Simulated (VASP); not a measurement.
# Hf4WS2 (an interface model) in VASP: notebook

Runs on Hf4WS2 (an interface model). Level: PBEsol+D3(BJ). Tasks: single point.

All numbers are computed with VASP 6.6.1; they aren't measurements. Logs are shortened: lines on timing, memory, paths and dates and some standing lists are left out, and cuts for length are marked.

## 1. The structure

The cell holds a interface, 7 atoms: a = 3.124 Å, b = 3.124 Å, c = 27.435 Å, α = 90.00°, β = 90.00°, γ = 120.00°.

The cell was built by a generator and needn't be a form met in nature.

## 2. Single point, PBEsol+D3(BJ)

Input file INCAR:

```
SYSTEM = Hf4WS2
PREC = Accurate ; ENCUT = 520
EDIFF = 1E-6 ; ISMEAR = 1
SIGMA = 0.1 ; LREAL = .False.
LASPH = .True. ; NELM = 100
ALGO = Fast ; ISIF = 2
LWAVE = .False. ; LCHARG = .False.
LDIPOL = .True. ; IDIPOL = 3
DIPOL = 0.5 0.5 0.512 ; GGA = PS
IVDW = 12 ; NBANDS = 42
```

Input file KPOINTS:

```
regular mesh
0
Gamma
  12 12 1
  0 0 0
```

Input file POSCAR:

```
Hf4WS2
1.0
    3.1236330269      0.0000000000      0.0000000000
   -1.5618165135      2.7051455534      0.0000000000
    0.0000000000      0.0000000000     27.4354155915
Hf S W
4 2 1
Direct
    0.3333333333      0.6666666667      0.2551446679
    0.6666666667      0.3333333333      0.3409071097
    0.3333333333      0.6666666667      0.4346601272
    0.6666666667      0.3333333333      0.5229615596
    0.6666666667      0.3333333333      0.6176666098
    0.6666666667      0.3333333333      0.7334612600
    0.0000000000      1.0000000000      0.6763158037
```

Potentials or basis: VASP PAW PBE potentials, release 64 (Hf_pv, S, W_sv).

Started as:

```console
> cat potpaw_PBE.64/Hf_pv/POTCAR potpaw_PBE.64/S/POTCAR potpaw_PBE.64/W_sv/POTCAR > POTCAR
> mpirun -np 1 vasp_std > vasp.out
```

OUTCAR:

```text
SYSTEM = Hf4WS2
   PREC = Accurate
   ENCUT = 520
   EDIFF = 1E-6
   ISMEAR = 1
   LREAL = .False.
   LASPH = .True.
   NELM = 100
   ISIF = 2
   GGA = PS
   IVDW = 12
 IVDW          = 12

 ion  position               nearest neighbor table
   1  0.333  0.667  0.255-   2 2.96   2 2.96   2 2.96
   2  0.667  0.333  0.341-   1 2.96   1 2.96   1 2.96   3 3.14   3 3.14   3 3.14
   3  0.333  0.667  0.435-   4 3.02   4 3.02   4 3.02   2 3.14   2 3.14   2 3.14
   4  0.667  0.333  0.523-   5 2.60   3 3.02   3 3.02   3 3.02
   5  0.667  0.333  0.618-   7 2.42   7 2.42   7 2.42   4 2.60
   6  0.667  0.333  0.733-   7 2.39   7 2.39   7 2.39
   7  0.000  0.000  0.676-   6 2.39   6 2.39   6 2.39   5 2.42   5 2.42   5 2.42

  LATTYP: Found a hexagonal cell.
 ALAT       =     3.1236330269
 C/A-ratio  =     8.7831750258

  Lattice vectors:

 A1 = (   3.1236330269,   0.0000000000,   0.0000000000)
 A2 = (  -1.5618165135,   2.7051455534,   0.0000000000)
 A3 = (   0.0000000000,   0.0000000000,  27.4354155915)

Analysis of symmetry for initial positions (statically):
=====================================================================
 Subroutine PRICEL returns:
 Original cell was already a primitive cell.

 Routine SETGRP: Setting up the symmetry group for a
 hexagonal supercell.

 Subroutine GETGRP returns: Found  6 space group operations
 (whereof  6 operations were pure point group operations)
 out of a pool of 24 trial point group operations.

The static configuration has the point symmetry C_3v.

Analysis of symmetry for dynamics (positions and initial velocities):
=====================================================================
 Subroutine PRICEL returns:
 Original cell was already a primitive cell.

 Routine SETGRP: Setting up the symmetry group for a
 hexagonal supercell.

 Subroutine GETGRP returns: Found  6 space group operations
 (whereof  6 operations were pure point group operations)
 out of a pool of 24 trial point group operations.

The dynamic configuration has the point symmetry C_3v.

 Subroutine INISYM returns: Found  6 space group operations
 (whereof  6 operations are pure point group operations),
 and found     1 'primitive' translations

----------------------------------------------------------------------------------------

                                     Primitive cell

  volume of cell :     231.8260

[... 105 lines left out ...]
   EMIN   =  10.00;   EMAX   =-10.00  energy-range for DOS
   EFERMI =   0.00;   METHOD = LEGACY
   ISMEAR =     1;   SIGMA  =   0.10  broadening in eV -4-tet -1-fermi 0-gaus
   EFERMI_NEDOS =   21; number of points for ismear=-14 and -15
   IALGO  =     68    algorithm
   IMIX   =      4    mixing-type and parameters
     AMIX     =   0.40;   BMIX     =  1.00
     AMIX_MAG =   1.60;   BMIX_MAG =  1.00
  volume/ion in A,a.u.               =      33.12       223.49
  Fermi-wavevector in a.u.,A,eV,Ry     =   1.076966  2.035171 15.780802  1.159856
  Thomas-Fermi vector in A             =   2.212865
   LORBIT       =      0    0 simple, 1 ext, 2 COOP (PROOUT), +10 PAW based schemes
   GGA     = PS    functional components
   LHFCALC =     F    Hartree Fock is set to
   AEXX    =    0.0000 exact exchange contribution
   IVDW    =    12    specifies the selected vdW correction
   LEPSILON=     F    determine dielectric tensor
   LRPA    =     F    only Hartree local field effects (RPA)
 non-spin polarized calculation
 RMM-DIIS sequential band-by-band and
 Methfessel and Paxton  Order N= 1 SIGMA  =   0.10
  energy-cutoff  :      520.00
  volume of cell :      231.83
 maximum number of plane-waves:      6290
 NGX is ok and might be reduce to    24
   NGX = 11   NGY = 11   NGZ =103

 dipolmoment           0.000000      0.000000     -0.018602 electrons x Angstroem

 number of electron      65.9999991 magnetization

 dipolmoment           0.000000      0.000000      0.001447 electrons x Angstroem

 Free energy of the ion-electron system (eV)
  ---------------------------------------------------
  ext. energy  EPLUGINS =         0.00000000
  ---------------------------------------------------
  free energy    TOTEN  =       -65.80906556 eV

  energy without entropy =      -65.79814005  energy(sigma->0) =      -65.80542372

 E-fermi :   1.9182     XC(G=0):  -7.2680

 val. band max:        1.9171264334   @ k =   0.4167   0.0833   0.0000
 cond. band min:       1.9283190815   @ k =   0.4167   0.0000   0.0000
 fundamental gap:      0.0111926481
 Fermi energy:         1.9182374897

 k-point     1 :       0.0000    0.0000    0.0000
  band No.  band energies     occupation
      1     -73.1160      2.00000
      2     -37.3943      2.00000
      3     -37.2091      2.00000
      4     -37.2091      2.00000
      5     -29.0012      2.00000
      6     -28.8405      2.00000
[... 844 lines left out ...]
     41       4.4000      0.00000
     42       5.1854      0.00000

------------------------ aborting loop because EDIFF is reached ----------------------------------------

 vacuum level on the upper side and lower side of the slab       (xc-potential included)         0.010        -0.020

 Edisp (eV)   -2.83749

 E8    (eV) :    -2.0609

  FORCE on cell =-STRESS in cart. coord.  units (eV):
  Direction    XX          YY          ZZ          XY          YZ          ZX
  --------------------------------------------------------------------------------------
  -------------------------------------------------------------------------------------
  Total      -2.23948    -2.23948    -0.22397     0.00000     0.00000     0.00000
  in kB     -15.47730   -15.47730    -1.54787     0.00000     0.00000     0.00000
  external pressure =      -10.83 kB  Pullay stress =        0.00 kB

 VOLUME and BASIS-vectors are now :
 -----------------------------------------------------------------------------
  energy-cutoff  :      520.00
  volume of cell :      231.83
      direct lattice vectors                 reciprocal lattice vectors
     3.123633027  0.000000000  0.000000000     0.320140039  0.184832938  0.000000000
    -1.561816513  2.705145553  0.000000000     0.000000000  0.369665876  0.000000000
     0.000000000  0.000000000 27.435415591     0.000000000  0.000000000  0.036449238

 POSITION                                       TOTAL-FORCE (eV/Angst)
 -----------------------------------------------------------------------------------
     -0.00000      1.80343      7.00000         0.000000      0.000000      0.043514
      1.56182      0.90172      9.35293        -0.000000      0.000000     -0.027442
     -0.00000      1.80343     11.92508        -0.000000      0.000000      0.015782
      1.56182      0.90172     14.34767        -0.000000      0.000000     -0.031266
      1.56182      0.90172     16.94594         0.000000     -0.000000     -0.037599
      1.56182      0.90172     20.12281         0.000000     -0.000000      0.020197
      0.00000      0.00000     18.55501        -0.000000      0.000000      0.016814
 -----------------------------------------------------------------------------------
    total drift:                               -0.000000      0.000000      0.002516

  FREE ENERGIE OF THE ION-ELECTRON SYSTEM (eV)
  ---------------------------------------------------
  free  energy   TOTEN  =       -68.6465513224 eV

  energy  without entropy=      -68.6356258125  energy(sigma->0) =      -68.64290949

 vacuum level on the upper side and lower side of the slab         6.445         6.411
```

It took 13 min on 1 thread of Intel Xeon Platinum 8559C (Emerald Rapids), shared host; peak memory 0.45 GiB.

Results:

```yaml
Free_energy: -68.6466 eV
Largest_force: 0.044 eV/Å
Band_gap_on_the_k_mesh: none (metal or under the smearing width)
Dispersion_energy_per_atom: -0.405 eV
```

Forces in eV/Å, atoms in the order of the input:
```
Hf   0.000  0.000  0.044
Hf   0.000  0.000 -0.027
Hf   0.000  0.000  0.016
Hf   0.000  0.000 -0.031
S    0.000  0.000 -0.038
S    0.000  0.000  0.020
W    0.000  0.000  0.017
```

Caveat: the PAW data sets were made with another functional, which shifts forces and pressure a little. The run has no spin-orbit coupling, so splittings on Hf, W are missing.

## 3. Single point, PBEsol+D3(BJ)

Input file INCAR:

```
SYSTEM = Hf4WS2
  ALGO = Fast
  DIPOL = 0.5 0.5 0.512
  EDIFF = 1E-7
  ENCUT = 520
  GGA = PS
  IDIPOL = 3
  ISIF = 2
  ISMEAR = 1
  IVDW = 12
  LASPH = .True.
  LCHARG = .False.
  LDIPOL = .True.
  LREAL = .False.
  LWAVE = .False.
  NBANDS = 42
  NELM = 100
  PREC = Accurate
  SIGMA = 0.1
```

Input file KPOINTS:

```
k-points
0
Gamma
  8 8 1
  0 0 0
```

Input file POSCAR:

```
Hf4WS2
1.0
    3.1236330269      0.0000000000      0.0000000000
   -1.5618165135      2.7051455534      0.0000000000
    0.0000000000      0.0000000000     27.4354155915
Hf S W
4 2 1
Direct
    0.3333333333      0.6666666667      0.2551446679
    0.6666666667      0.3333333333      0.3411240356
    0.3333333333      0.6666666667      0.4346338610
    0.6666666667      0.3333333333      0.5231000572
    0.6666666667      0.3333333333      0.6178463626
    0.6666666667      0.3333333333      0.7335664487
    0.0000000000      1.0000000000      0.6764366081
```

Potentials or basis: VASP PAW PBE potentials, release 64 (Hf_pv, S, W_sv).

Started as:

```console
> cat potpaw_PBE.64/Hf_pv/POTCAR potpaw_PBE.64/S/POTCAR potpaw_PBE.64/W_sv/POTCAR > POTCAR
> mpirun -np 1 vasp_std > vasp.out
```

It took 11 min on 1 thread of Intel Xeon Platinum 8559C (Emerald Rapids), shared host; peak memory 0.4 GiB.

It converged, with:

```
Free energy                : -68.6733 eV
Largest force              : 0.058 eV/Å
Band gap on the k mesh     : none (metal or under the smearing width)
Dispersion energy per atom : -0.405 eV
```

Forces in eV/Å, atoms in the order of the input:
```
Hf   0.000  0.000  0.034
Hf   0.000  0.000 -0.019
Hf   0.000  0.000  0.008
Hf   0.000  0.000 -0.025
S    0.000  0.000 -0.058
S    0.000  0.000  0.039
W    0.000  0.000  0.022
```

Levels at points of the mesh, in eV from the Fermi level:
```csv
k point,band 31,band 32,band 33,band 34,band 35,band 36
"(0.00, 0.00, 0.00)",0.52,0.86,1.14,1.14,1.19,1.20
"(0.50, 0.00, 0.00)",-1.30,-0.84,-0.02,0.57,1.22,1.51
```

Caveat: the PAW data sets were made with another functional, which shifts forces and pressure a little. Spin-orbit coupling is left out, which matters for the levels of Hf, W.
